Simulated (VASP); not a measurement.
# Which face does Pt expose?, part 3 of 5

Aim: compare the low-index faces of Pt at one level of theory.

VASP 6.6.1; PBEsol; plane waves and PAW (Pt).

So far. Step 3 (The bulk reference, job self-consistent run, k-mesh …): The run ends at a pressure of -0.99 GPa. Step 4 (Surface relaxation, 7 atoms, face Pt(111)): The run ended after 4 ionic steps, 0.003 eV below its first step, once the forces on the free atoms met EDIFFG = -0.03.

### Step 5. Potential and states of the slab, 7 atoms, face Pt(111)

A static run writes the electrostatic potential without exchange and correlation (LVHAR), which is flat in the vacuum and gives the level to count from. The dipole correction cancels the field that unlike faces would set up across the vacuum.

Contents of INCAR:

```
SYSTEM = Pt
PREC = Normal
ENCUT = 320
EDIFF = 1E-06
NELM = 120
ISMEAR = 1
SIGMA = 0.15
LREAL = .FALSE.
ALGO = Fast
GGA = PS
NBANDS = 43
LORBIT = 11
LWAVE = .FALSE.
LCHARG = .TRUE.
KPAR = 4
IDIPOL = 3
LDIPOL = .TRUE.
DIPOL = 0.5 0.5 0.5
LVHAR = .TRUE.
LVACPOTAV = .TRUE.
NEDOS = 1500
```

Contents of POSCAR:

```
Pt
1.0
    2.7691764907      0.0000000000      0.0000000000
    1.3845882454      2.3981771885      0.0000000000
    0.0000000000      0.0000000000     28.5661388200
Pt
7
Direct
    0.0000000000      0.0000000000      0.2623401404
    0.3333333300      0.3333333300      0.3420876295
    0.6666666700      0.6666666700      0.4209117043
    0.0000000000      0.0000000000      0.5000000000
    0.3333333300      0.3333333300      0.5790882957
    0.6666666700      0.6666666700      0.6579123705
    0.0000000000      0.0000000000      0.7376598596
```

Contents of KPOINTS:

```
Automatic mesh
0
Gamma
12 12 1
0 0 0
```

PAW data sets: Pt (PBE family, release 64).

Command:

```sh
> mpirun -np 4 vasp_std
```

Log:

```text
[... set-up lines as in an earlier step ...]
 entering main loop
       N       E                     dE             d eps       ncg     rms          rms(c)
DAV:   1     0.358871308860E+03    0.35887E+03   -0.26169E+04  1650   0.998E+02
DAV:   2    -0.313193617658E+02   -0.39019E+03   -0.37086E+03  1978   0.255E+02
DAV:   3    -0.498169242024E+02   -0.18498E+02   -0.17256E+02  1963   0.510E+01
DAV:   4    -0.504775652638E+02   -0.66064E+00   -0.62685E+00  2023   0.925E+00
DAV:   5    -0.504928082064E+02   -0.15243E-01   -0.15255E-01  1889   0.150E+00    0.327E+01
RMM:   6    -0.539839367927E+02   -0.34911E+01   -0.81625E+00  1723   0.139E+01    0.317E+01
RMM:   7    -0.628777215122E+02   -0.88938E+01   -0.16451E+01  1913   0.129E+01    0.320E+01
RMM:   8    -0.643163497508E+02   -0.14386E+01   -0.17633E+01  1915   0.157E+01    0.314E+01
RMM:   9    -0.524846800224E+02    0.11832E+02   -0.56916E+00  1743   0.976E+00    0.174E+01
RMM:  10    -0.513626371530E+02    0.11220E+01   -0.92178E+00  1897   0.111E+01    0.171E+01
RMM:  11    -0.479166106196E+02    0.34460E+01   -0.24179E+00  1751   0.632E+00    0.882E+00
RMM:  12    -0.475408667023E+02    0.37574E+00   -0.54808E-01  1747   0.245E+00    0.595E+00
RMM:  13    -0.473046023921E+02    0.23626E+00   -0.18569E-01  1791   0.154E+00    0.328E+00
RMM:  14    -0.473358317794E+02   -0.31229E-01   -0.67532E-02  1851   0.757E-01    0.343E+00
RMM:  15    -0.474549576863E+02   -0.11913E+00   -0.14813E-01  2019   0.143E+00    0.523E+00
RMM:  16    -0.473164452476E+02    0.13851E+00   -0.15030E-02  1718   0.524E-01    0.293E+00
RMM:  17    -0.472661002321E+02    0.50345E-01   -0.12085E-02  1814   0.419E-01    0.789E-01
RMM:  18    -0.472642590277E+02    0.18412E-02   -0.26053E-03  1898   0.172E-01    0.472E-01
RMM:  19    -0.472618826157E+02    0.23764E-02   -0.14920E-03  1791   0.140E-01    0.223E-01
RMM:  20    -0.472617227867E+02    0.15983E-03   -0.37339E-04  1917   0.608E-02    0.163E-01
RMM:  21    -0.472616220904E+02    0.10070E-03   -0.17114E-04  1749   0.522E-02    0.112E-01
RMM:  22    -0.472615188343E+02    0.10326E-03   -0.75784E-05  1772   0.328E-02    0.685E-02
RMM:  23    -0.472615177023E+02    0.11320E-05   -0.39369E-05  1804   0.210E-02    0.274E-02
RMM:  24    -0.472615503492E+02   -0.32647E-04   -0.36003E-05  1868   0.207E-02    0.351E-02
RMM:  25    -0.472615584490E+02   -0.80998E-05   -0.54175E-06  1413   0.916E-03    0.200E-02
RMM:  26    -0.472615655001E+02   -0.70510E-05   -0.25027E-06  1131   0.585E-03    0.136E-02
RMM:  27    -0.472615751969E+02   -0.96968E-05   -0.21502E-06  1114   0.546E-03    0.417E-03
RMM:  28    -0.472615806713E+02   -0.54744E-05   -0.91513E-07   993   0.323E-03    0.513E-03
RMM:  29    -0.472615842460E+02   -0.35747E-05   -0.36223E-07   851   0.198E-03    0.257E-03
RMM:  30    -0.472615861520E+02   -0.19060E-05   -0.11010E-07   517   0.136E-03    0.156E-03
RMM:  31    -0.472615874338E+02   -0.12818E-05   -0.66112E-08   554   0.134E-03    0.197E-03
RMM:  32    -0.472615880890E+02   -0.65525E-06   -0.22955E-08   348   0.101E-03
 -----------------------------------------------------------------------------
|                                                                             |
|           W    W    AA    RRRRR   N    N  II  N    N   GGGG   !!!           |
|           W    W   A  A   R    R  NN   N  II  NN   N  G    G  !!!           |
|           W    W  A    A  R    R  N N  N  II  N N  N  G       !!!           |
|           W WW W  AAAAAA  RRRRR   N  N N  II  N  N N  G  GGG   !            |
|           WW  WW  A    A  R   R   N   NN  II  N   NN  G    G                |
|           W    W  A    A  R    R  N    N  II  N    N   GGGG   !!!           |
|                                                                             |
|     Did not find any points to average over, which means that no vacuum     |
|     field-free region was found. Please increase the size of  your cell     |
|     in the dimension of the dipole correction to obtain accurate            |
|     workfunction values.                                                    |
|                                                                             |
 -----------------------------------------------------------------------------

   1 F= -.47261588E+02 E0= -.47259179E+02  d E =-.722873E-02
```

It took 30 s on 4 MPI ranks of AMD EPYC 7R43, shared host; peak memory 0.58 GiB; 2 min of CPU time.

From OUTCAR (step 5):

```text
   NELECT =      70.0000    total number of electrons

 dipolmoment           0.000000      0.000000      0.000000 electrons x Angstroem

 E-fermi :   3.5795

 k-point     1 :       0.0000    0.0000    0.0000
  band No.  band energies     occupation
    ...
     38       3.4203      2.06072
     39       3.4203      2.06072
     40       3.5807      0.98664
     41       3.6028      0.74069
     42       3.6028      0.74067
     43       3.8906     -0.01251

  Total       -5.3413199     -5.3413199     -1.0572456     -0.0000000     -0.0000000      0.0000000
  in kB      -45.1103010    -45.1103010     -8.9290044     -0.0000000     -0.0000000      0.0000000
  external PRESSURE =     -33.0498688 kB  Pullay stress =       0.0000000 kB

 POSITION                                       TOTAL-FORCE (eV/Angst)
 -----------------------------------------------------------------------------------
      0.00000      0.00000      7.49404         0.000000      0.000000     -0.000365
      1.38459      0.79939      9.77212        -0.000000     -0.000000      0.028107
      2.76918      1.59878     12.02382        -0.000000     -0.000000      0.035804
      0.00000      0.00000     14.28307        -0.000000     -0.000000      0.000000
      1.38459      0.79939     16.54232         0.000000      0.000000     -0.035804
      2.76918      1.59878     18.79402         0.000000      0.000000     -0.028107
      0.00000      0.00000     21.07209         0.000000     -0.000000      0.000365
 -----------------------------------------------------------------------------------
    total drift:                                0.000000      0.000000      0.000000

  FREE ENERGIE OF THE ION-ELECTRON SYSTEM (eV)
  ---------------------------------------------------
  free  energy   TOTEN  =       -47.2615880890 eV

  energy  without entropy=      -47.2543593596  energy(sigma->0) =      -47.25917851

 vacuum level on the upper side and lower side of the slab         9.353         9.353

[... 7 parts as in an earlier step ...]

[... 10 further parts left out ...]
```

This step gave:

```yaml
electronic_cycles: 32
fermi_energy: 3.579 eV
dipole_moment: 0, 0, 0 e·Å
vacuum_levels: 9.353, 9.353 eV
work_functions_of_the_upper_and_lower_face: 5.774, 5.774 eV
```

The planar average of the electrostatic potential oscillates, so the rows of the table below give means over windows of 2.27 Å about each position, cut where the curve ends. Its maxima inside the range that stand out by 2 % of the span (Å: eV): 8.6: 0.505, 10.9: -0.0066, 13.1: 0.0437, 15.4: 0.0437, 17.7: -0.0066, 20.0: 0.505. Its minima: 7.5: -21.4, 9.7: -21.7, 12.0: -21.8, 14.3: -21.8, 16.6: -21.8, 18.8: -21.7, 21.1: -21.4.

Zero at the Fermi level. Table of planar average of the electrostatic potential by height; means over each step:

```
height (Å)  planar average of the electrostatic potential (eV)
      1.14                                                5.78
      3.41                                                5.78
      5.68                                                3.95
      7.95                                               -10.7
     10.22                                               -11.2
     12.49                                               -11.2
     14.76                                               -11.2
     17.03                                               -11.3
     19.30                                               -10.9
     21.57                                               -8.88
     23.84                                                5.67
     26.11                                                5.78
     28.38                                                5.78
```

Density of states in the PAW spheres, an atom over height of the layer and energy from the Fermi level.

Values in states/eV, 22 rows by 7 columns, each cell a mean:
```
0.75 0.79 0.81 0.88 0.81 0.79 0.75
1.55 1.97 1.88 1.73 1.88 1.97 1.55
1.91 1.56 1.23 1.32 1.23 1.56 1.91
1.60 1.09 1.02 0.89 1.02 1.09 1.60
1.64 1.30 1.08 1.44 1.08 1.30 1.64
1.53 0.93 0.97 0.97 0.97 0.93 1.53
1.67 1.01 1.58 1.33 1.58 1.01 1.67
1.51 1.27 1.13 1.35 1.13 1.27 1.51
1.58 0.91 0.83 0.88 0.83 0.91 1.58
2.24 1.59 1.52 1.29 1.52 1.59 2.24
1.66 1.89 1.99 2.11 1.99 1.89 1.66
1.09 1.50 1.59 1.55 1.59 1.50 1.09
1.00 1.31 1.44 1.39 1.44 1.31 1.00
1.10 1.24 1.38 1.29 1.38 1.24 1.10
0.67 0.98 0.83 1.02 0.83 0.98 0.67
0.87 1.25 0.98 1.07 0.98 1.25 0.87
1.07 1.42 1.16 0.89 1.16 1.42 1.07
0.47 1.18 1.27 1.38 1.27 1.18 0.47
0.35 0.99 1.21 1.05 1.21 0.99 0.35
0.20 0.43 0.60 0.63 0.60 0.43 0.20
0.11 0.25 0.35 0.40 0.35 0.25 0.11
0.07 0.14 0.19 0.17 0.19 0.14 0.07
```
Columns: height of the layer (Å) from 7.5 to 21.1; rows upwards: energy from the Fermi level (eV) from -7.9 to 0.5.

Valence density in the ca plane at fractional y = 0.000, with atoms of Pt within 0.2 Å of it. It is the smooth field of the valence electrons, not physical close to the nuclei.

Ten even steps from '0' (0.0 e/Å³) to '9' (3.4 e/Å³), each cell a mean:
```
00000000025885210000000000013688510000000000
10001111013553101111000111002354310000000000
21011221001221101221101222101122100000000000
21112332100110001332111232100011000000000000
21112321101111001232111232100111000000000000
11001111012332101111001111101233200000000000
00000110014675210110000010012576410000000000
00000000125996310000000000013799510000000000
```
Columns run along c (16.0 Å, from fractional 0.35 to 0.91 of the cell), rows up along a (2.8 Å). Atoms in or near the plane, at fractional coordinates: Pt at (0.50, 0.00), Pt at (0.74, 0.00).

The map of layer states is cut here 0.5 eV above the Fermi level, so it leaves out the states above that.

The vacuum level lies 5.77 eV above the Fermi level at the upper face; both faces agree, as the slab has next to no dipole.

The program found no field-free point at its default tolerance, but its printed level agrees with the flat part of the planar average.

On this mesh the fine structure of the density of states is sampling noise, and high empty states may be cut by the number of bands.

### Step 6. Surface relaxation, 7 atoms, face Pt(100)

Contents of INCAR:

```
SYSTEM = Pt
PREC = Normal
ENCUT = 320
EDIFF = 1E-05
NELM = 120
ISMEAR = 1
SIGMA = 0.15
LREAL = .FALSE.
ALGO = Fast
GGA = PS
NBANDS = 43
LORBIT = 11
LWAVE = .FALSE.
LCHARG = .FALSE.
KPAR = 4
IBRION = 2
NSW = 40
ISIF = 2
EDIFFG = -0.03
POTIM = 0.4
MAXMIX = 40
```

Contents of POSCAR:

```
Pt
1.0
    2.7691764907      0.0000000000      0.0000000000
    0.0000000000      2.7691764907      0.0000000000
    0.0000000000      0.0000000000     26.7486208494
Pt
7
Direct
    0.0000000000      0.0000000000      0.2803882900
    0.5000000000      0.5000000000      0.3535921900
    0.0000000000      0.0000000000      0.4267961000
    0.5000000000      0.5000000000      0.5000000000
    0.0000000000      0.0000000000      0.5732039000
    0.5000000000      0.5000000000      0.6464078100
    0.0000000000      0.0000000000      0.7196117100
```

Contents of KPOINTS:

```
Automatic mesh
0
Gamma
11 11 1
0 0 0
```

Command:

```sh
> mpirun -np 4 vasp_std
```

Log:

```text
[... set-up lines as in an earlier step ...]
 entering main loop
       N       E                     dE             d eps       ncg     rms          rms(c)
DAV:   1     0.363349644943E+03    0.36335E+03   -0.25936E+04  1822   0.991E+02
DAV:   2    -0.296532619337E+02   -0.39300E+03   -0.37375E+03  2179   0.253E+02
DAV:   3    -0.491935878950E+02   -0.19540E+02   -0.18560E+02  2204   0.520E+01
DAV:   4    -0.498310768125E+02   -0.63749E+00   -0.62264E+00  2226   0.937E+00
DAV:   5    -0.498500507088E+02   -0.18974E-01   -0.18540E-01  2123   0.160E+00    0.319E+01
RMM:   6    -0.554369457654E+02   -0.55869E+01   -0.10124E+01  1816   0.148E+01    0.344E+01
RMM:   7    -0.506807869632E+02    0.47562E+01   -0.76138E+00  1829   0.986E+00    0.201E+01
RMM:   8    -0.528533069144E+02   -0.21725E+01   -0.79574E+00  1836   0.113E+01    0.211E+01
RMM:   9    -0.470796461249E+02    0.57737E+01   -0.33661E+00  1824   0.774E+00    0.611E+00
RMM:  10    -0.469631862287E+02    0.11646E+00   -0.21308E+00  1823   0.558E+00    0.661E+00
RMM:  11    -0.466326770173E+02    0.33051E+00   -0.56066E-01  1824   0.313E+00    0.347E+00
RMM:  12    -0.466329402324E+02   -0.26322E-03   -0.21760E-01  1830   0.156E+00    0.337E+00
RMM:  13    -0.467244216705E+02   -0.91481E-01   -0.91717E-02  1835   0.121E+00    0.448E+00
RMM:  14    -0.465703962356E+02    0.15403E+00   -0.36104E-02  1824   0.844E-01    0.918E-01
RMM:  15    -0.465670785036E+02    0.33177E-02   -0.68429E-03  1847   0.286E-01    0.626E-01
RMM:  16    -0.465650090435E+02    0.20695E-02   -0.86077E-04  1882   0.104E-01    0.303E-01
RMM:  17    -0.465642720131E+02    0.73703E-03   -0.14281E-03  1852   0.137E-01    0.554E-02
RMM:  18    -0.465643050163E+02   -0.33003E-04   -0.20418E-04  1791   0.445E-02    0.591E-02
RMM:  19    -0.465642830902E+02    0.21926E-04   -0.34265E-05  1230   0.195E-02    0.227E-02
RMM:  20    -0.465642902142E+02   -0.71239E-05   -0.19921E-05  1090   0.165E-02
   1 F= -.46564290E+02 E0= -.46557495E+02  d E =-.465643E+02
 curvature:   0.00 expect dE= 0.000E+00 dE for cont linesearch  0.000E+00
 trial: gam= 0.00000 g(F)=  0.229E-01 g(S)=  0.000E+00 ort = 0.000E+00 (trialstep = 0.100E+01)
 search vector abs. value=  0.229E-01
 bond charge predicted
       N       E                     dE             d eps       ncg     rms          rms(c)
DAV:   1    -0.465770663410E+02   -0.12783E-01   -0.50440E+00  1848   0.847E+00    0.569E-01
RMM:   2    -0.466032745244E+02   -0.26208E-01   -0.55083E-02  1824   0.128E+00    0.165E+00
RMM:   3    -0.465812855181E+02    0.21989E-01   -0.10334E-02  1846   0.526E-01    0.214E-01
RMM:   4    -0.465810529438E+02    0.23257E-03   -0.29233E-03  1909   0.242E-01    0.171E-01
RMM:   5    -0.465811160409E+02   -0.63097E-04   -0.63424E-04  1918   0.116E-01    0.158E-01
RMM:   6    -0.465810440976E+02    0.71943E-04   -0.25122E-04  1819   0.682E-02    0.708E-02
RMM:   7    -0.465810520057E+02   -0.79081E-05   -0.82291E-05  1604   0.346E-02
   2 F= -.46581052E+02 E0= -.46574309E+02  d E =-.167618E-01
[... from here on, the cycles between the ionic steps are left out ...]
   3 F= -.46584970E+02 E0= -.46578215E+02  d E =-.206802E-01
   4 F= -.46585212E+02 E0= -.46578443E+02  d E =-.209217E-01
   5 F= -.46587705E+02 E0= -.46580816E+02  d E =-.249314E-02
   6 F= -.46588218E+02 E0= -.46581264E+02  d E =-.300655E-02
   7 F= -.46588215E+02 E0= -.46581266E+02  d E =-.300338E-02
   8 F= -.46588718E+02 E0= -.46581812E+02  d E =-.502462E-03
   9 F= -.46589723E+02 E0= -.46582930E+02  d E =-.150757E-02
  10 F= -.46590152E+02 E0= -.46583584E+02  d E =-.193716E-02
  11 F= -.46590234E+02 E0= -.46583597E+02  d E =-.201876E-02
  12 F= -.46590631E+02 E0= -.46584039E+02  d E =-.397020E-03
 trial-energy change:   -0.000397  1 .order   -0.000376   -0.000547   -0.000205
 step:   1.1528(harm=  1.1528)  dis= 0.00594  next Energy=   -46.590671 (dE=-0.437E-03)
 bond charge predicted
       N       E                     dE             d eps       ncg     rms          rms(c)
DAV:   1    -0.465907058657E+02   -0.82499E-04   -0.74141E-02  1812   0.102E+00    0.533E-02
RMM:   2    -0.465907579694E+02   -0.52104E-04   -0.53353E-04  1812   0.144E-01    0.130E-02
RMM:   3    -0.465907695391E+02   -0.11570E-04   -0.12528E-04  1714   0.591E-02    0.597E-03
RMM:   4    -0.465907748082E+02   -0.52691E-05   -0.30843E-05  1157   0.249E-02
  13 F= -.46590775E+02 E0= -.46584210E+02  d E =-.540746E-03
 curvature:  -1.39 expect dE=-0.160E-03 dE for cont linesearch -0.876E-05
 trial: gam=-0.11290 g(F)=  0.115E-03 g(S)=  0.000E+00 ort = 0.107E-03 (trialstep = 0.808E+00)
 search vector abs. value=  0.114E-03
 reached required accuracy - stopping structural energy minimisation
```

It took 1.8 min on 4 MPI ranks; peak memory 0.66 GiB; 6.9 min of CPU time.

Parts of OUTCAR (step 6):

```text
   k-points           NKPTS =     21   k-points in BZ     NKDIM =     21   number of bands    NBANDS=     43

   ENCUT  =  320.0 eV  23.52 Ry    4.85 a.u.   4.04  4.04 39.02*2*pi/ulx,y,z

   NELECT =      70.0000    total number of electrons

 E-fermi :   2.8602

 k-point     1 :       0.0000    0.0000    0.0000
  band No.  band energies     occupation
    ...
     33       2.1873      2.00000
     34       2.1999      2.00000
     35       2.6085      2.03904
     36       2.8196      1.43975
     37       2.8196      1.43975
     38       2.9434      0.20242
     39       2.9880     -0.00459
     40       3.2519     -0.00139
     41       3.2519     -0.00139
     42       4.0384     -0.00000
    ...

  Total       -4.0885475     -4.0885475     -0.8914835      0.0000000      0.0000000      0.0000000
  in kB      -31.9357387    -31.9357387     -6.9633982      0.0000000      0.0000000      0.0000000
  external PRESSURE =     -23.6116252 kB  Pullay stress =       0.0000000 kB

 POSITION                                       TOTAL-FORCE (eV/Angst)
 -----------------------------------------------------------------------------------
      0.00000      0.00000      7.55947        -0.000000      0.000000      0.026077
      1.38459      1.38459      9.46395        -0.000000     -0.000000     -0.018742
      0.00000      0.00000     11.41460        -0.000000      0.000000     -0.021525
      1.38459      1.38459     13.37431        -0.000000      0.000000     -0.000000
      0.00000      0.00000     15.33403        -0.000000      0.000000      0.021525
      1.38459      1.38459     17.28468         0.000000     -0.000000      0.018742
      0.00000      0.00000     19.18915         0.000000     -0.000000     -0.026077
 -----------------------------------------------------------------------------------
    total drift:                                0.000000      0.000000     -0.000000

  FREE ENERGIE OF THE ION-ELECTRON SYSTEM (eV)
  ---------------------------------------------------
  free  energy   TOTEN  =       -46.5907748082 eV

  energy  without entropy=      -46.5710802549  energy(sigma->0) =      -46.58420996

[... 1 part as in an earlier step ...]

[... 15 further parts left out ...]
```

The run keeps the 16 symmetry operations of its start, so it cannot find a distortion of lower symmetry.

The steps of the relaxation:

```
step  energy less that of the first step (eV)  largest force (eV/Å)
   1                                   0.0000                0.4269
   2                                  -0.0168                0.2223
   3                                  -0.0207                0.1324
   4                                  -0.0209                0.1362
   5                                  -0.0234                0.0802
   6                                  -0.0239                0.0551
   7                                  -0.0239                0.0520
   8                                  -0.0244                0.0394
   9                                  -0.0254                0.0593
  10                                  -0.0259                0.0842
  11                                  -0.0259                0.0749
  12                                  -0.0263                0.0409
  13                                  -0.0265                0.0261
```

The atoms that moved most (Å):

```
atom     dx     dy      dz  length
 Pt1  0.000  0.000   0.059   0.059
 Pt7  0.000  0.000  -0.059   0.059
 Pt6  0.000  0.000  -0.006   0.006
 Pt2  0.000  0.000   0.006   0.006
```

Final coordinates:

```cif
data_structure
_symmetry_space_group_name_H-M 'P 1'
_symmetry_Int_Tables_number 1
_cell_length_a 2.7692
_cell_length_b 2.7692
_cell_length_c 26.7486
_cell_angle_alpha 90.000
_cell_angle_beta 90.000
_cell_angle_gamma 90.000
_cell_volume 205.12
loop_
_atom_site_label
_atom_site_type_symbol
_atom_site_fract_x
_atom_site_fract_y
_atom_site_fract_z
_atom_site_occupancy
Pt1 Pt 0.00000 0.00000 0.28261 1
Pt2 Pt 0.50000 0.50000 0.35381 1
Pt3 Pt 0.00000 0.00000 0.42674 1
Pt4 Pt 0.50000 0.50000 0.50000 1
Pt5 Pt 0.00000 0.00000 0.57326 1
Pt6 Pt 0.50000 0.50000 0.64619 1
Pt7 Pt 0.00000 0.00000 0.71739 1
```

Numbers from this step:

```yaml
electronic_cycles: 87
free_energy_toten: -46.59 eV
energy_at_zero_smearing: -46.58 eV
fermi_energy: 2.860 eV
```

The run ended after 13 ionic steps, 0.026 eV below its first step, once the forces on the free atoms met EDIFFG = -0.03.

(Part 3 of 5 ends here.)

[Lines on the potential files, build, host, timing and source positions are cut from VASP's logs without a mark.]

[Logs are printed without paths, hosts, clocks, repeated set-up lines and the standing remarks that a program may print on its own settings, such as how far it seeks lower states.]

[Hosts, paths, dates, database ids (printed as entryN), source tags and the programs' standing remarks are cut or masked in the printed files.]

[Runs that stopped without an error message from VASP are left out.]

[In band tables of VASP the shares of atoms and orbitals are scaled to a sum of 1 inside the atoms' spheres.]
